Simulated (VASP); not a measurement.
Method: r2SCAN meta-GGA, VASP's PBE PAW potentials (set 64) (plane waves; VASP 6.6.1).

Input for VASP

File POSCAR:
```
Bi
1
    3.8887342620    -2.1806938561    -0.0346863165
    3.8887342620     2.1806938561    -0.0346863165
    2.6978325760     0.0000000000     3.5497299144
Bi
2
Direct
  0.2390071828   0.2390071828   0.2390071829
  0.7609928172   0.7609928172   0.7609928171
```

INCAR:
```
LWAVE=.FALSE.
ISIF=3   # ions, shape and volume
SIGMA=0.05   # width (eV)
EDIFFG=-0.02   # ionic stop
PSTRESS=100   # kbar
NELM=100   # most electronic steps
LREAL=.FALSE.   # projection in real space or not
NSW=40   # most ionic steps
LCHARG=.FALSE.
LASPH=.TRUE.   # aspherical one-centre terms
ENCUT=500   # plane-wave cut-off (eV)
PREC=Accurate
IBRION=2   # conjugate gradients
LMIXTAU=.TRUE.
LMAXMIX=4
METAGGA=R2SCAN
ISMEAR=0   # Gaussian
SYSTEM=Bi
ALGO=Normal
EDIFF=1E-6   # SCF stop (eV)
```

KPOINTS:
```
Automatic mesh
0
Gamma
7 7 7
0 0 0
```

POTCAR, in this order: Bi_d (PBE.64 set). Program: vasp_std.

The resulting files:

**OSZICAR**
```
       N       E                     dE             d eps       ncg     rms          rms(c)
DAV:   1     0.189236766230E+03    0.18924E+03   -0.16855E+04  1672   0.202E+03
DAV:   2    -0.992754706711E+02   -0.28851E+03   -0.28431E+03  1684   0.476E+02
DAV:   3    -0.122679949771E+03   -0.23404E+02   -0.23014E+02  1919   0.159E+02
DAV:   4    -0.123532987576E+03   -0.85304E+00   -0.84237E+00  1910   0.323E+01
DAV:   5    -0.123583131540E+03   -0.50144E-01   -0.50142E-01  2322   0.684E+00    0.159E+00
DAV:   6    -0.116729522440E+03    0.68536E+01   -0.22326E+00  1822   0.264E+01    0.950E-01
DAV:   7    -0.116591540453E+03    0.13798E+00   -0.24070E-01  1720   0.590E+00    0.515E-01
DAV:   8    -0.116700347743E+03   -0.10881E+00   -0.14091E-01  1672   0.259E+00    0.132E-01
DAV:   9    -0.116717177521E+03   -0.16830E-01   -0.37552E-02  1672   0.205E+00    0.110E-01
DAV:  10    -0.116715284440E+03    0.18931E-02   -0.63853E-03  1714   0.749E-01    0.917E-02
DAV:  11    -0.116705458990E+03    0.98255E-02   -0.97935E-03  2020   0.154E+00    0.867E-02
DAV:  12    -0.116718555038E+03   -0.13096E-01   -0.58112E-03  1672   0.884E-01    0.228E-02
DAV:  13    -0.116718932200E+03   -0.37716E-03   -0.17468E-04  2030   0.158E-01    0.113E-02
DAV:  14    -0.116719032303E+03   -0.10010E-03   -0.70343E-05  1681   0.906E-02    0.430E-03
DAV:  15    -0.116719043442E+03   -0.11139E-04   -0.12329E-05  1480   0.376E-02    0.240E-03
DAV:  16    -0.116719047436E+03   -0.39944E-05   -0.23951E-06  1431   0.144E-02    0.145E-03
DAV:  17    -0.116719048630E+03   -0.11936E-05   -0.25713E-06  1329   0.155E-02    0.630E-04
DAV:  18    -0.116719049231E+03   -0.60179E-06   -0.93063E-07  1214   0.970E-03
   1 F= -.11293591E+03 E0= -.11293591E+03  d E =-.112936E+03
       N       E                     dE             d eps       ncg     rms          rms(c)
DAV:   1    -0.116747521842E+03   -0.28473E-01   -0.14681E+00  2517   0.119E+01    0.558E-01
DAV:   2    -0.116742184606E+03    0.53372E-02   -0.31969E-02  1986   0.266E+00    0.254E-01
DAV:   3    -0.116739645336E+03    0.25393E-02   -0.11443E-02  2162   0.155E+00    0.464E-02
DAV:   4    -0.116739282363E+03    0.36297E-03   -0.60845E-03  1687   0.581E-01    0.308E-02
DAV:   5    -0.116740650058E+03   -0.13677E-02   -0.88666E-04  1678   0.195E-01    0.140E-02
DAV:   6    -0.116740754483E+03   -0.10442E-03   -0.22636E-04  2004   0.118E-01    0.464E-03
DAV:   7    -0.116740758738E+03   -0.42540E-05   -0.32868E-05  1709   0.553E-02    0.227E-03
DAV:   8    -0.116740766125E+03   -0.73872E-05   -0.32132E-06  1416   0.221E-02    0.127E-03
DAV:   9    -0.116740767329E+03   -0.12043E-05   -0.13758E-06  1254   0.991E-03    0.469E-04
DAV:  10    -0.116740767356E+03   -0.26793E-07   -0.10541E-07   845   0.508E-03
   2 F= -.11293821E+03 E0= -.11293821E+03  d E =-.229132E-02
       N       E                     dE             d eps       ncg     rms          rms(c)
DAV:   1    -0.116745989383E+03   -0.52221E-02   -0.85886E-02  2520   0.283E+00    0.136E-01
DAV:   2    -0.116745669700E+03    0.31968E-03   -0.18720E-03  1954   0.639E-01    0.618E-02
DAV:   3    -0.116745520618E+03    0.14908E-03   -0.68719E-04  2162   0.380E-01    0.113E-02
DAV:   4    -0.116745503992E+03    0.16625E-04   -0.34713E-04  1687   0.140E-01    0.745E-03
DAV:   5    -0.116745577902E+03   -0.73909E-04   -0.50913E-05  1681   0.467E-02    0.334E-03
DAV:   6    -0.116745582302E+03   -0.44006E-05   -0.10865E-05  1367   0.272E-02    0.124E-03
DAV:   7    -0.116745582768E+03   -0.46612E-06   -0.17824E-06  1325   0.151E-02
   3 F= -.11293829E+03 E0= -.11293829E+03  d E =-.237956E-02
       N       E                     dE             d eps       ncg     rms          rms(c)
DAV:   1    -0.116736643016E+03    0.89393E-02   -0.66170E-01  2574   0.894E+00    0.481E-01
DAV:   2    -0.116730785118E+03    0.58579E-02   -0.17483E-02  1890   0.209E+00    0.209E-01
DAV:   3    -0.116729146515E+03    0.16386E-02   -0.76795E-03  2168   0.132E+00    0.362E-02
DAV:   4    -0.116728904488E+03    0.24203E-03   -0.32640E-03  1672   0.433E-01    0.263E-02
DAV:   5    -0.116729597933E+03   -0.69345E-03   -0.38369E-04  1672   0.133E-01    0.126E-02
DAV:   6    -0.116729680437E+03   -0.82504E-04   -0.17623E-04  1684   0.112E-01    0.405E-03
DAV:   7    -0.116729687770E+03   -0.73340E-05   -0.31511E-05  1684   0.458E-02    0.207E-03
DAV:   8    -0.116729689892E+03   -0.21216E-05   -0.23384E-06  1362   0.174E-02    0.106E-03
DAV:   9    -0.116729690407E+03   -0.51526E-06   -0.92194E-07   968   0.925E-03
   4 F= -.11293978E+03 E0= -.11293978E+03  d E =-.148528E-02
       N       E                     dE             d eps       ncg     rms          rms(c)
DAV:   1    -0.116720209192E+03    0.94807E-02   -0.57852E-01  2577   0.838E+00    0.451E-01
DAV:   2    -0.116715073870E+03    0.51353E-02   -0.15304E-02  1898   0.196E+00    0.196E-01
DAV:   3    -0.116713639592E+03    0.14343E-02   -0.67303E-03  2168   0.123E+00    0.340E-02
DAV:   4    -0.116713439538E+03    0.20005E-03   -0.28531E-03  1672   0.405E-01    0.246E-02
DAV:   5    -0.116714037125E+03   -0.59759E-03   -0.33508E-04  1678   0.124E-01    0.116E-02
DAV:   6    -0.116714106446E+03   -0.69321E-04   -0.15124E-04  1681   0.104E-01    0.384E-03
DAV:   7    -0.116714113020E+03   -0.65740E-05   -0.27547E-05  1690   0.427E-02    0.193E-03
DAV:   8    -0.116714114787E+03   -0.17666E-05   -0.20952E-06  1362   0.164E-02    0.959E-04
DAV:   9    -0.116714115260E+03   -0.47296E-06   -0.75929E-07   934   0.857E-03
   5 F= -.11294041E+03 E0= -.11294041E+03  d E =-.211372E-02
       N       E                     dE             d eps       ncg     rms          rms(c)
DAV:   1    -0.116709441400E+03    0.46734E-02   -0.64902E-02  2577   0.283E+00    0.151E-01
DAV:   2    -0.116708869716E+03    0.57168E-03   -0.17062E-03  1906   0.660E-01    0.656E-02
DAV:   3    -0.116708708858E+03    0.16086E-03   -0.75414E-04  2168   0.413E-01    0.113E-02
DAV:   4    -0.116708688836E+03    0.20022E-04   -0.32310E-04  1675   0.137E-01    0.823E-03
DAV:   5    -0.116708756049E+03   -0.67213E-04   -0.36598E-05  1678   0.413E-02    0.392E-03
DAV:   6    -0.116708764763E+03   -0.87140E-05   -0.17769E-05  1462   0.357E-02    0.143E-03
DAV:   7    -0.116708765438E+03   -0.67490E-06   -0.29565E-06  1338   0.152E-02
   6 F= -.11294045E+03 E0= -.11294045E+03  d E =-.215931E-02
       N       E                     dE             d eps       ncg     rms          rms(c)
DAV:   1    -0.116707950120E+03    0.81464E-03   -0.15411E-03  2580   0.438E-01    0.230E-02
DAV:   2    -0.116707936484E+03    0.13636E-04   -0.40482E-05  1909   0.102E-01    0.101E-02
DAV:   3    -0.116707933162E+03    0.33216E-05   -0.17413E-05  2168   0.635E-02    0.176E-03
DAV:   4    -0.116707933201E+03   -0.38705E-07   -0.61350E-06  1323   0.197E-02
   7 F= -.11294045E+03 E0= -.11294045E+03  d E =-.215768E-02
```

File OUTCAR:
```
------------------------ aborting loop because EDIFF is reached ----------------------------------------
  FORCE on cell =-STRESS in cart. coord.  units (eV):
  Direction    XX          YY          ZZ          XY          YZ          ZX
  --------------------------------------------------------------------------------------
  Total        3.7466024      3.8069516      3.8002931      0.0000000      0.0000000     -0.0200527
  in kB       99.4457949    101.0476386    100.8709030      0.0000000      0.0000000     -0.5322579
  external PRESSURE =       0.4547789 kB  Pullay stress =     100.0000000 kB
  volume of cell :       60.36
      direct lattice vectors                 reciprocal lattice vectors
     3.859324265 -2.185687379 -0.047496006     0.128368452 -0.228760986 -0.096524324
     3.859324265  2.185687379 -0.047496006     0.128368452  0.228760986 -0.096524324
     2.665695183  0.000000000  3.545128825     0.003439643  0.000000000  0.279490819
 POSITION                                       TOTAL-FORCE (eV/Angst)
 -----------------------------------------------------------------------------------
      2.50357      0.00000      0.83180         0.001484      0.000000      0.000493
      7.88077      0.00000      2.61834        -0.001484     -0.000000     -0.000493
 -----------------------------------------------------------------------------------
    total drift:                                0.000000     -0.000000      0.000000
  FREE ENERGIE OF THE ION-ELECTRON SYSTEM (eV)
  ---------------------------------------------------
  free  energy   TOTEN  =      -116.7079332011 eV

  energy  without entropy=     -116.7079332003  energy(sigma->0) =     -116.70793320
  enthalpy is  TOTEN    =      -112.9404512460 eV   P V=        3.7674819551

 reached required accuracy - stopping structural energy minimisation
```
(Selected blocks of OUTCAR.)

CONTCAR:
```
Bi
   1.00000000000000
     3.8593242650363786   -2.1856873793732987   -0.0474960063318543
     3.8593242650363786    2.1856873793732987   -0.0474960063318543
     2.6656951827521618    0.0000000000000000    3.5451288245074513
  Bi
     2
Direct
     0.2410907714722311    0.2410907714722311    0.2410907716642845
     0.7589092285277689    0.7589092285277689    0.7589092283357157
```

### OUTCAR
```
 val. band max:        8.0366303223   @ k =   0.1429   0.1429   0.0000

 cond. band min:       8.4113076693   @ k =   0.4286  -0.0000   0.0000


 Fermi energy:         8.2238524123

 k-point     1 :       0.0000    0.0000    0.0000
  band No.  band energies     occupation
      1     -15.8067      2.00000
      2     -15.8067      2.00000
      3     -15.5667      2.00000
      4     -15.5667      2.00000
      5     -15.5567      2.00000
      6     -15.2550      2.00000
      7     -15.2509      2.00000
      8     -15.2509      2.00000
      9     -15.0581      2.00000
     10     -15.0581      2.00000
     11      -6.5869      2.00000
     12       1.2396      2.00000
     13       6.2899      2.00000
     14       6.4370      2.00000
     15       6.4370      2.00000
     16      11.5232      0.00000
     17      11.7040      0.00000
     18      11.7040      0.00000
     19      14.0207      0.00000

 k-point     2 :       0.1429   -0.0000    0.0000
  band No.  band energies     occupation
      1     -15.7758      2.00000
      2     -15.7743      2.00000
      3     -15.5528      2.00000
      4     -15.5490      2.00000
      5     -15.5397      2.00000
      6     -15.2704      2.00000
      7     -15.2656      2.00000
      8     -15.2637      2.00000
      9     -15.0953      2.00000
     10     -15.0932      2.00000
     11      -6.3479      2.00000
     12       0.4606      2.00000
     13       6.3885      2.00000
     14       6.4961      2.00000
     15       6.7660      2.00000
     16      10.7798      0.00000
     17      10.9160      0.00000
     18      10.9903      0.00000
     19      13.4457      0.00000

 k-point     3 :       0.2857   -0.0000    0.0000
  band No.  band energies     occupation
      1     -15.6906      2.00000
      2     -15.6829      2.00000
      3     -15.5155      2.00000
      4     -15.5004      2.00000
      5     -15.4921      2.00000
      6     -15.3189      2.00000
      7     -15.3082      2.00000
...
```

Unless said otherwise, spin-orbit coupling is left out, though it shifts the bands of the heavy elements here.

The crystal is Bi in the A7 structure, its phase at ambient pressure. This run relaxes it under an external pressure of 10 GPa, where real bismuth has long changed to other phases, so the compressed A7 cell is hypothetical. The band edges printed are those on the 7×7×7 mesh only. This mesh misses the zone-boundary points L and T, where the band edges of A7 bismuth, a semimetal, lie, so the gap between them doesn't show a semiconductor. Symmetry was kept, so distortions that lower it aren't found.
